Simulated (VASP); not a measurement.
Data:

```yaml
crystal:
  lattice:
    - [0.00000, 2.29784, 2.29784]
    - [2.29784, 0.00000, 2.29784]
    - [2.29784, 2.29784, 0.00000]
  atoms:
    - { symbol: Zr, position: [0.00000, 0.00000, 0.00000] }
    - { symbol: N, position: [0.50000, 0.50000, 0.50000] }
```

Level of theory: PBE GGA, VASP's PBE PAW potentials (set 64) (plane waves; VASP). Settings: 600 eV cut-off, 12×12×12 Γ-centred mesh, first-order Methfessel-Paxton smearing of 0.10 eV, potentials Zr_sv N.

Stress in GPa, positive for a compressed cell; the cube axes lie along x, y and z, and the ions stay on their sites.

```tsv
strain	σxx	σyy	σzz
none	-0.09	-0.09	-0.09
εxx = +0.5 %	-2.86	-0.53	-0.53
εxx = +1.0 %, εyy = +1.0 %, εzz = +1.0 %	-7.08	-7.08	-7.08
εxx = -2.0 %	12.67	1.79	1.79
```

Question: Fit C11 and C12 to these rows, and predict the stress for εzz = +4.0 %.

Answer: Least squares on Δσ_i = −C11 ε_i − C12 (ε_j + ε_k) over all components shown gives C11 = 606 GPa and C12 = 66 GPa, and so σxx, σyy, σzz = -2.74, -2.74, -24.31 GPa. The run gave -3.86, -3.86, -17.13 GPa; the difference holds the non-linear terms and numerical noise. Non-linearity also spoils the fit itself: its C12 lies below what either row with εxx alone gives, so the two values are fit parameters for these mixed strains, not the elastic constants at zero strain.

Left out are shears, moved atoms, failed runs and, from the fit, strains over 2.5 %.

The compound is ZrN in the rock salt structure. The electron count is odd and the run is not spin-polarised, which forces a metal.
